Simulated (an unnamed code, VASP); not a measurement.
# Cross-check of WO2 between VASP and the unnamed code, part 2 of 2

Aim: how closely do two programs agree when they are given the same cell, functional and k mesh? The cell is taken from a series of runs on this material, whose earlier steps may have relaxed, scaled, displaced or heated it; both programs get it as it stands.

VASP 6.6.1 and the unnamed code.

So far: Starting point; VASP: zone-centre phonons, LDA, pair 1.

### Step 3. The unnamed code: zone-centre phonons, LDA, pair 1

Level of this step: the unnamed code beside VASP: Kohn-Sham DFT, plane waves, LDA (unnamed code).

The unnamed code runs on its PAW soft_1 files.

The same cell, functional (in two slightly different forms), mesh and smearing now go to the unnamed code, which takes its cutoff from its data sets.

Contents of input.yaml:

```yaml
crystal:
  lattice:
    - [2.8545574223, 0.0, 0.0]
    - [-1.4272787112, 2.4226768593, 0.0]
    - [0.0, 0.0, 28.308]
  atoms:
    - { symbol: W, position: [0.0, 0.0, 0.3532570298] }
    - { symbol: O, position: [0.3385299262, 0.6770598524, 0.3956134762] }
    - { symbol: O, position: [0.6614700738, 0.3229401476, 0.3109005834] }
  periodic: [true, true, false]
kpoints:
  mp_grid: { grid: [18, 18, 1] }
hamiltonian:
  xc: lda
  pseudopotentials: { kind: paw, paw: { folder: soft_1 }, xc_functional: pbe }
scf:
  occupations: { method: methfessel_paxton, width: 0.2 }
output:
  eigenvalues: true
phonons:
  method: dfpt
```

Launch:

```console
> dft run input.yaml --threads 4 --pin off --max-ram 16384MiB --backend cpu --events-out ev --progress --plain --runs-dir out
```

Numbers of over 12 decimals in the logs are rounded to 6 here.

What it wrote:

```text
Warning: crystal.symmetry: narrowed to the stabiliser of the run's FFT grids — unitary ops 4 → 2. A phonons.method: dfpt run fills in the rows of the dynamical matrix that it does not solve by its symmetry operations, which is exact only for operations that map its FFT grids onto themselves: filled in by any other, the frequencies could depend on the order in which like atoms are typed, or, by more than the grids' own error, on where the crystal sits among the grids' points. Excluded: 2 operations. The run can therefore solve more perturbations, solve them on more k-points, or both, and cost more. [rest of the remark cut]
Engine: dft, x86_64-unknown-linux-gnu
Pseudopotentials: kind: paw
Pseudopotential: W, paw, valence charge 14, recommended cutoff 420 eV (normal), soft_1/W.paw
Pseudopotential: O, paw, valence charge 6, recommended cutoff 420 eV (normal), soft_1/O.paw
Functional definition: SPW92
  exchange = slater_x
  correlation = pw_c
Crystal: 3 atoms, lattice volume = 195.769 Å³
Basis set: ecut = 420 eV, 3847 PW (Γ), exchange–correlation on 40×40×384 points (8 copies of the dense FFT grid, shifted against one another)
Bands: 17, of which v1, the nominal top of the filled ones, is band 13 counted from 1 (12 counted from 0)
Symmetry: 4 space group operations
k-points: 91 of 324 (irreducible under 2 space group operations, time reversal used)
Non-local potential: W, projectors of the file, l = 0: 3, l = 1: 2, l = 2: 2, l = 3: 1
Non-local potential: O, projectors of the file, l = 0: 2, l = 1: 2, l = 2: 1
PAW form: soft (Blöchl's): semilocal exchange-correlation on the pseudo side does not see the compensation charge
PAW frozen core: W, regenerated for the run's functional, and the local potential with it (the file was generated under x = pbe(κ = 0.804, μ = 0.219515), c = pbe(β = 0.066725))
PAW frozen core: O, regenerated for the run's functional, and the local potential with it (the file was generated under x = pbe(κ = 0.804, μ = 0.219515), c = pbe(β = 0.066725))
PAW one-centre angular grid: W, 590 points (default); XC on 64 Gauss nodes
PAW one-centre angular grid: O, 110 points (default); XC on 64 Gauss nodes
Initial density: superposition of atomic densities (neutral atoms: chi_scale 0, normalization atom)
Initial wavefunctions: pseudopotential atomic-orbital guess
Functional: x = slater, c = lda
SCF iter   1: F=—  HF=-11243.277101 eV  |F-HF|=—  |Δ(HF+E_count)|=         —  Δρ=6.81e-2  dr2=9.83e0  ethr=3.10e-3  ⟨swp⟩=11.8  Hψ=13427  notcnv=0
preconditioner: auto → LDOS  [metal: Δε(μ)=0.022 eV  Ē_g=13.434 eV  σ=0.200 eV  W_gap=0.09  n_scr=16 (ndim 8)  ℏωp=11.3 eV  f_vac=0.799  D(μ)=1.45/eV (n_scr^D=10)  β→1.0]
SCF iter   2: F=—  HF=-11241.216191 eV  |F-HF|=—  |Δ(HF+E_count)|=    2.06e0  S|Δr|=    0.00e0  Δρ=3.24e-2  dr2=9.65e-1  ethr=3.10e-3  ⟨swp⟩=4.8  Hψ=5915  notcnv=0
SCF iter   3: F=—  HF=-11240.988535 eV  |F-HF|=—  |Δ(HF+E_count)|=   2.28e-1  S|Δr|=    0.00e0  Δρ=9.13e-3  dr2=1.37e-1  ethr=3.10e-3  ⟨swp⟩=4.1  Hψ=4588  notcnv=0
SCF iter   4: F=—  HF=-11240.961662 eV  |F-HF|=—  |Δ(HF+E_count)|=   2.69e-2  S|Δr|=    0.00e0  Δρ=1.87e-3  dr2=6.13e-3  ethr=5.26e-4  ⟨swp⟩=3.3  Hψ=3292  notcnv=0
SCF iter   5: F=—  HF=-11240.961362 eV  |F-HF|=—  |Δ(HF+E_count)|=   3.00e-4  S|Δr|=    0.00e0  Δρ=1.61e-4  dr2=5.19e-5  ethr=2.36e-5  ⟨swp⟩=3.2  Hψ=3450  notcnv=0
SCF iter   6: F=—  HF=-11240.961406 eV  |F-HF|=—  |Δ(HF+E_count)|=   4.39e-5  S|Δr|=    0.00e0  Δρ=3.60e-5  dr2=7.57e-7  ethr=2.00e-7  ⟨swp⟩=4.2  Hψ=4029  notcnv=0
SCF iter   7: F=—  HF=-11240.961510 eV  |F-HF|=—  |Δ(HF+E_count)|=   1.04e-4  S|Δr|=    0.00e0  Δρ=6.15e-6  dr2=9.03e-8  ethr=2.91e-9  ⟨swp⟩=4.0  Hψ=3952  notcnv=0
SCF iter   8: F=—  HF=-11240.961510 eV  |F-HF|=—  |Δ(HF+E_count)|=   3.03e-7  S|Δr|=    0.00e0  Δρ=1.13e-6  dr2=1.86e-9  ethr=3.47e-10  ⟨swp⟩=3.5  Hψ=3231  notcnv=0
SCF iter   9: F=—  HF=-11240.961510 eV  |F-HF|=—  |Δ(HF+E_count)|=   1.96e-8  S|Δr|=    0.00e0  Δρ=1.83e-7  dr2=3.37e-11  ethr=7.16e-12  ⟨swp⟩=3.9  Hψ=4163  notcnv=0
SCF iter  10: F=-11240.961510 eV  HF=-11240.961510 eV  |F-HF|=5.46e-12  |Δ(HF+E_count)|=   1.19e-9  S|Δr|=    0.00e0  Δρ=3.39e-8  dr2=1.34e-12  ethr=1.00e-12  ⟨swp⟩=17.2  Hψ=15027  notcnv=0
SCF 1 converged in 10 iterations: F = -11240.961510 eV  dr2 = 1.34e-12
  greatest PAW one-centre occupation: 0.999 electrons in one spin orbital (limit 2), on the W atom at site 0 (counted from 0), in its partial waves of l = 0
DFPT response loops at Γ: preconditioner auto → none (partly filled bands, converged f_vac=0.811); β = 0.50; Broyden in place of MSR1
SCF converged after 10 iterations
Stability not checked: this state was not tested for a lower state beside it, because cold or Methfessel-Paxton smearing, or corrected tetrahedra, fill the levels in a way that the test cannot read (fill_not_monotonic; see scf.lower_state_search)
Free energy (F): -11240.961510 eV
Harris-Foulkes:  -11240.961510 eV  (|F-HF|=5.46e-12)
Internal energy: -11240.961127 eV  (E = F + TS)
E sigma→0 (E₀):  -11240.961414 eV
Entropy (-TS):   -0.000383 eV (-0.128 meV/atom)
Fermi energy:    -6.350161 eV
--- Per-component energies (eV) ---
  E_band       = -706.272804
  E_kinetic    = 758.786345
  E_local      = -54312.994472  (includes V_loc(G=0)·N_el)
  E_nonlocal   = 89.256298
  E_hartree    = 26712.772125
  E_xc         = -406.098058
  E_vxc        = -411.751671  (∫ρ·V_xc dr)
  E_paw        = -8627.329236  (= ΣΔE_a)
  E_vpaw       = -255.115339  (= ΣTr[D̂ρ^β])
  E_aug_tail   = 0.001758  (compensation charges beyond the density's cutoff)
  E_ewald      = 24544.167020
  E_core_change = 0.477092  (= ΣΔE_core)
  E_smearing   = -0.000383  (= −TS)
  E_closure    = -0.000000  (closes the sum)
  Σ components = -11240.961510   (vs F -11240.961510, Δ=0.00e0)
--- Band table (eV; the first three rows and the last of 91) ---
  k-point 0: bands = [... 9 lower, -10.7593, -9.7903, -9.6907, -6.9908, -6.5558, -5.7664, -2.4189, -1.7461]
  k-point 1: bands = [... 9 lower, -10.6323, -9.9356, -9.8963, -6.8611, -6.5807, -5.7613, -2.2314, -1.8844]
  k-point 2: bands = [... 9 lower, -10.5711, -10.3536, -10.1465, -6.6901, -6.5300, -5.7053, -2.1640, -1.6957]
  k-point 90: bands = [... 9 lower, -12.1273, -11.6905, -10.6132, -6.4698, -5.7680, -3.6225, -1.1133, -0.3741]
--- Phonons (Γ-DFPT): 9 representative perturbations + reference, on 91 of 324 k-points (Σ response iterations 47) ---
  ASR residual: 2.523e-5 → 0.000e0 eV/Å²; symmetrization residual: 3.857e-6 eV/Å²
  The last average, over the group as it would stand without the narrowing to the FFT grids, took up to 2.321e-6 eV/Å² of the zone centre's force constants
  ASR residual per site (eV/Å²): 2.52e-5 8.80e-6 1.02e-5
  Γ frequencies (cm⁻¹): 0.00 0.00 0.00 357.22 370.37 422.43 431.98 603.42 634.14
  non-analytic LO–TO correction: not included (Born effective charges unavailable; polar crystals: no LO–TO splitting at Γ)
```

Elapsed: 26 s, on 4 threads of AMD EPYC 9R45 (Zen 5), shared host; peak memory 1.2 GiB.

### Step 4. Differences

Known differences besides the potentials themselves: the unnamed code cuts the interaction across the vacuum, VASP repeats the sheet without a dipole correction; the data sets hold 26 valence electrons in the unnamed code (on its PAW soft_1 files) and 18 in VASP; the cutoff is 420 eV in the unnamed code and 600 eV in VASP; VASP's log shows a relativistic correction to its local exchange, the unnamed code's none. Total energies have different zeros and are not compared.

Compared:

```csv
quantity,unnamed code,VASP,difference
optical mode 1 (cm⁻¹),357.2,372.8,-4.18 %
optical mode 2 (cm⁻¹),370.4,385.0,-3.81 %
optical mode 3 (cm⁻¹),422.4,433.5,-2.55 %
optical mode 4 (cm⁻¹),432.0,445.4,-3.02 %
optical mode 5 (cm⁻¹),603.4,611.2,-1.27 %
optical mode 6 (cm⁻¹),634.1,647.4,-2.05 %
```

Modes are paired by rising frequency, not by their patterns, so a pair may set unlike modes beside each other; they are those without the splitting of longitudinal modes. Where the cell holds vacuum, a pressure given here is an average over it and none of the material.

### Step 5. VASP: zone-centre phonons, LDA, pair 2

Second derivatives magnify differences that forces hide, and they need a tight electronic threshold.

Contents of INCAR:

```
SYSTEM = WO2
PREC = Accurate
ENCUT = 600
EDIFF = 1E-08
NELM = 120
ISMEAR = 1
SIGMA = 0.2
LREAL = .FALSE.
ALGO = Normal
GGA = PW92
NBANDS = 15
LASPH = .TRUE.
LORBIT = 11
LWAVE = .FALSE.
LCHARG = .FALSE.
ISIF = 2
IBRION = 8
GGA_COMPAT = .FALSE.
NELMDL = -8
KPAR = 2
```

Contents of POSCAR:

```
WO2
1.0
    2.8260118481      0.0000000000      0.0000000000
   -1.4130059241      2.4721192442      0.0000000000
    0.0000000000      0.0000000000     28.3080000000
W O
1 2
Direct
    0.0000000000      0.0000000000      0.3532570298
    0.3307583766      0.6615167533      0.3953298142
    0.6692416234      0.3384832467      0.3111842454
```

Contents of KPOINTS:

```
Automatic mesh
0
Gamma
18 18 1
0 0 0
```

Potentials, in the order of the species: W and O (LDA family, release 64).

Launch:

```console
> mpirun -np 2 vasp_std
```

What it wrote:

```text
[banner, memory and clock lines left out]
running    2 mpi-ranks, on    1 nodes
[...]
[... a notice as in an earlier step ...]

 LDA part: xc-table for (Slater(with rela. corr.)+PW92), standard interpolation
 POSCAR, INCAR and KPOINTS ok, starting setup
[...]
entering main loop
       N       E                     dE             d eps       ncg     rms          rms(c)
DAV:   1     0.176462245619E+03    0.17646E+03   -0.70824E+03  2738   0.989E+02
DAV:   2    -0.120793362681E+02   -0.18854E+03   -0.17341E+03  4875   0.215E+02
DAV:   3    -0.346707696640E+02   -0.22591E+02   -0.22348E+02  3852   0.974E+01
DAV:   4    -0.350432733079E+02   -0.37250E+00   -0.36943E+00  3665   0.146E+01
[...]
DAV:  27    -0.304124597725E+02   -0.26872E-07   -0.13487E-10  2492   0.782E-05    0.579E-05
DAV:  28    -0.304124597873E+02   -0.14841E-07   -0.21890E-11  2709   0.459E-05    0.433E-06
DAV:  29    -0.304124597928E+02   -0.55049E-08    0.19531E-11  2863   0.303E-05
   1 F= -.30412460E+02 E0= -.30412022E+02  d E =-.131319E-02
[...]
RMM:  10    -0.347619702738E+00    0.19810E-06    0.62460E-09  4805   0.745E-05    0.249E-05
RMM:  11    -0.347619770093E+00   -0.67355E-07    0.17397E-08  4918   0.421E-05    0.610E-06
RMM:  12    -0.347619761175E+00    0.89184E-08    0.26833E-10  4970   0.330E-05    0.324E-06
 first order change of Fermi-energy  -0.93825E-01
 force on displaced ion       2 direction 2 :   0.000  -9.091   0.050
 Linear response progress:
  Degree of freedom:   6/  6
       N       E                     dE             d eps       ncg     rms          rms(c)
RMM:   1    -0.413455499153E+00   -0.41346E+00    0.25947E-01  5541   0.432E+00
RMM:   2    -0.400887691273E+00    0.12568E-01   -0.67907E-03  4173   0.727E-01    0.626E-01
RMM:   3    -0.401144362863E+00   -0.25667E-03   -0.16485E-03  4605   0.276E-01    0.362E-01
RMM:   4    -0.402248277612E+00   -0.11039E-02   -0.83194E-04  4205   0.190E-01    0.118E-01
[...]
RMM:  19    -0.401747791955E+00    0.15665E-07   -0.87235E-09  4847   0.307E-05    0.119E-06
RMM:  20    -0.401747778047E+00    0.13907E-07    0.37017E-09  4677   0.228E-05    0.582E-07
RMM:  21    -0.401747768975E+00    0.90725E-08    0.67877E-09  4674   0.198E-05    0.365E-07
 first order change of Fermi-energy  -0.30750E+01
 force on displaced ion       2 direction 3 :  -0.000   0.057 -21.363
 Linear response finished
```

Parts of OUTCAR (step 5):

```text
  Total        0.7232387      0.7384770      0.2551203     -0.0000000      0.0052270     -0.0000000
  in kB        5.8592182      5.9826692      2.0668217     -0.0000000      0.0423460     -0.0000000
  external PRESSURE =       4.6362364 kB  Pullay stress =       0.0000000 kB

 POSITION                                       TOTAL-FORCE (eV/Angst)
 -----------------------------------------------------------------------------------
      0.00000      0.00000     10.00000         0.000000      0.000000      0.000000
     -0.00000      1.63535     11.19100        -0.000000      0.002416      0.143686
      1.41301      0.83677      8.80900         0.000000     -0.002416     -0.143686
 -----------------------------------------------------------------------------------
    total drift:                               -0.000000      0.000007      0.000005

[... 1 part as in an earlier step ...]

[... 1 further part left out ...]
```

### Step 6. The unnamed code: zone-centre phonons, LDA, pair 2

The same cell, functional (in two slightly different forms), mesh and smearing now go to the unnamed code, which takes its cutoff from its data sets.

The cell is taken from a series of runs on this material, whose earlier steps may have relaxed, scaled, displaced or heated it; both programs get it as it stands.

input.yaml, the sections that differ from step 3:

```yaml
crystal:
  lattice:
    - [2.8260118481, 0.0, 0.0]
    - [-1.4130059241, 2.4721192442, 0.0]
    - [0.0, 0.0, 28.308]
  atoms:
    - { symbol: W, position: [0.0, 0.0, 0.3532570298] }
    - { symbol: O, position: [0.3307583767, 0.6615167533, 0.3953298142] }
    - { symbol: O, position: [0.6692416233, 0.3384832467, 0.3111842454] }
  periodic: [true, true, false]
# kpoints, hamiltonian, scf, output, phonons: as in step 3
```

Launch:

```console
> dft run input.yaml --threads 4 --pin off --max-ram 16384MiB --backend cpu --events-out ev --progress --plain --runs-dir out
```

What it wrote:

```text
[...]
Crystal: 3 atoms, lattice volume = 197.766 Å³
Basis set: ecut = 420 eV, 3899 PW (Γ), exchange–correlation on 40×40×384 points (8 copies of the dense FFT grid, shifted against one another)
Bands: 17, of which v1, the nominal top of the filled ones, is band 13 counted from 1 (12 counted from 0)
Symmetry: 4 space group operations
[...]
k-point 2: bands = [... 9 lower, -10.6729, -10.3475, -10.0513, -6.9205, -6.2018, -5.5534, -2.1617, -1.6639]
  k-point 90: bands = [... 9 lower, -12.1931, -11.6052, -10.5652, -6.3882, -5.7692, -3.2934, -1.0596, -0.4017]
[...]
ASR residual: 5.851e-5 → 0.000e0 eV/Å²; symmetrization residual: 8.085e-6 eV/Å²
[...]
ASR residual per site (eV/Å²): 5.85e-5 4.10e-5 4.19e-5
  Γ frequencies (cm⁻¹): 0.00 0.00 0.00 355.74 361.47 410.63 424.78 594.22 630.83
[...]
[key lines of the parts left out:]
SCF converged after 10 iterations
Free energy (F): -11240.969089 eV
Fermi energy:    -6.300058 eV
```

Run time: 26 s. Hardware: 4 threads of AMD EPYC 9R45 (Zen 5), shared host; peak memory 1.2 GiB.

### Step 7. Comparison

What differs besides the data sets and the points named for the pairs above, as far as they apply: the data sets hold 26 valence electrons in the unnamed code (on its PAW soft_1 files) and 18 in VASP. Total energies have different zeros and are not compared.

The two programs side by side:

```csv
quantity,unnamed code,VASP,difference
optical mode 1 (cm⁻¹),355.7,374.2,-4.94 %
optical mode 2 (cm⁻¹),361.5,375.3,-3.68 %
optical mode 3 (cm⁻¹),410.6,429.1,-4.31 %
optical mode 4 (cm⁻¹),424.8,435.4,-2.43 %
optical mode 5 (cm⁻¹),594.2,607.0,-2.10 %
optical mode 6 (cm⁻¹),630.8,642.1,-1.76 %
```

Modes are paired by rising frequency, not by their patterns, so a pair may set unlike modes beside each other; they are those without the splitting of longitudinal modes. Where the cell holds vacuum, a pressure given here is an average over it and none of the material.

### Step 8. What the set-up changes

Further runs change the set-up of one program: the unnamed code's method, potentials or start, or VASP's data sets, cutoff or form of LDA. The table gives the unnamed code less VASP for each quantity, since a change that brings one quantity closer may part another.

```csv
run,optical mode 1 (%),optical mode 2 (%),optical mode 3 (%),optical mode 4 (%),optical mode 5 (%),optical mode 6 (%)
as above,-4.9,-3.7,-4.3,-2.4,-2.1,-1.8
VASP with the data sets W_sv and O,-5.0,-4.1,-3.0,-1.9,-1.3,-0.77
```

### Step 9. What came out

| Quantity | Value |
| --- | --- |
| r.m.s. difference of the optical zone-centre modes, each program's sorted by frequency (zone-centre phonons, LDA, pair 1) | 13 cm⁻¹ |
| difference in optical mode 1 (zone-centre phonons, LDA, pair 1) | -4.2 % |
| r.m.s. difference of the optical zone-centre modes, each program's sorted by frequency (zone-centre phonons, LDA, pair 2) | 15 cm⁻¹ |
| difference in optical mode 1 (zone-centre phonons, LDA, pair 2) | -4.9 % |

What this shows: The r.m.s. difference of the optical zone-centre modes, each program's sorted by frequency is 13 cm⁻¹ (zone-centre phonons, LDA, pair 1). The data sets hold unlike numbers of valence electrons (26 in the unnamed code and 18 in VASP), so part of the differences may come from the potentials. Among the rows given in per cent, the largest difference of the zone-centre phonons, LDA, pair 1 pair is in optical mode 1, -4.2 %. Among the rows given in per cent, the largest difference of the zone-centre phonons, LDA, pair 2 pair is in optical mode 1, -4.9 %. Zone-centre phonons, LDA, pair 2, VASP with the data sets W_sv and O: the difference in optical mode 3 goes from -4.3 to -3.0 %; the difference in optical mode 5 goes from -2.1 to -1.3 %; the difference in optical mode 6 goes from -1.8 to -0.77 %. How closely two codes agree says nothing of how well the functional describes the real material.

[Lines on the potential files, build, host, timing and source positions are cut from VASP's logs without a mark.]

[Logs are printed without paths, hosts, clocks, repeated set-up lines and the standing remarks that a program may print on its own settings, such as how far it seeks lower states.]

[Hosts, paths, dates, database ids (printed as entryN), source tags and the programs' standing remarks are cut or masked in the printed files.]

[VASP runs that did not converge can be left out without a line of their own.]
